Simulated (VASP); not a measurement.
A VASP 6.6.1 single-point calculation on ZnS

INCAR

```
ISIF = 2
NBANDS = 16
GGA = PE
ISMEAR = -1
NSW = 0
LWAVE = .FALSE.
ENCUT = 520
PREC = Accurate
LCHARG = .FALSE.
SIGMA = 0.02
LASPH = .TRUE.
NELM = 2
IBRION = -1
LREAL = .FALSE.
EDIFF = 1E-7
```

KPOINTS

```
KPOINTS created by Atomic Simulation Environment
0
Gamma
8 8 8
0 0 0
```

POSCAR

```
Zn S
 1.0000000000000000
    -0.0279060827000000    2.6931206072000000    2.6931206072000000
     2.6931206072000000   -0.0279060827000000    2.6931206072000000
     2.6931206072000000    2.6931206072000000   -0.0279060827000000
 Zn  S
   1   1
Cartesian
 -0.0047017925859801 -0.0047017925859801 -0.0047017925859801
  1.3442855755109802  1.3442855755109799  1.3442855755109799
```

The recommended PBE PAW datasets give the neutral cell 18 valence electrons.

Command

```
mpirun -np 1 vasp_std
```

OSZICAR

```
N       E                     dE             d eps       ncg     rms          rms(c)
DAV:   1     0.887501287186E+02    0.88750E+02   -0.90628E+03  2080   0.135E+03
DAV:   2    -0.141390121224E+01   -0.90164E+02   -0.84486E+02  2368   0.256E+02
   1 F= -.14139012E+01 E0= -.14139012E+01  d E =-.137930E-12
```

Standard output (part)

```
POSCAR found type information on POSCAR ZnS
 POSCAR found :  2 types and       2 ions
 LDA part: xc-table for (Slater+PW92), standard interpolation
 POSCAR, INCAR and KPOINTS ok, starting setup
 WAVECAR not read
 entering main loop
|     The electronic self-consistency was not achieved in the given           |
|     number of steps (NELM). The forces and other quantities evaluated       |
|     might not be reliable so examine the results carefully. If you find     |
|     spurious results, we suggest increasing NELM, if you were close to      |
|     convergence or switching to a different ALGO or adjusting the           |
|     density mixing parameters otherwise.                                    |
```

It didn't converge.

The fault: too few electronic steps.

The run took about 6.7 s on one core of a shared host (Intel Xeon Platinum 8488C) and held 0.16 GiB at most.
